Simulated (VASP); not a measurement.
```yaml
crystal:
  lattice:
    - [4.64411, 0.00000, 0.00000]
    - [0.00000, 4.64411, 0.00000]
    - [0.00000, 0.00000, 34.95349]
  atoms:
    - { symbol: Te, position: [0.00000, 0.50000, 0.35878] }
    - { symbol: Te, position: [0.50000, 0.00000, 0.26413] }
    - { symbol: Te, position: [0.00000, 0.50000, 0.54739] }
    - { symbol: Te, position: [0.50000, 0.00000, 0.45261] }
    - { symbol: Te, position: [0.00000, 0.50000, 0.73587] }
    - { symbol: Te, position: [0.50000, 0.00000, 0.64122] }
    - { symbol: Pb, position: [0.00000, 0.50000, 0.27078] }
    - { symbol: Pb, position: [0.50000, 0.00000, 0.35375] }
    - { symbol: Pb, position: [0.00000, 0.50000, 0.45644] }
    - { symbol: Pb, position: [0.50000, 0.00000, 0.54356] }
    - { symbol: Pb, position: [0.00000, 0.50000, 0.64625] }
    - { symbol: Pb, position: [0.50000, 0.00000, 0.72922] }
```

All values below come from PBE GGA, VASP's PBE PAW potentials (set 64) (plane waves; VASP). Settings: PREC = Normal, 400 eV cut-off, 5×5×1 Γ-centred mesh, Gaussian smearing of 0.050 eV, potentials Te Pb_d.

**Question.** Estimate the energy per atom (σ→0).

**Answer.** 
- energy per atom (σ→0) = -3727 meV/atom

Only differences to runs with the same potentials and settings are physical.

The cell is a thin slab with vacuum, built from PbTe (rock salt): (100) face.
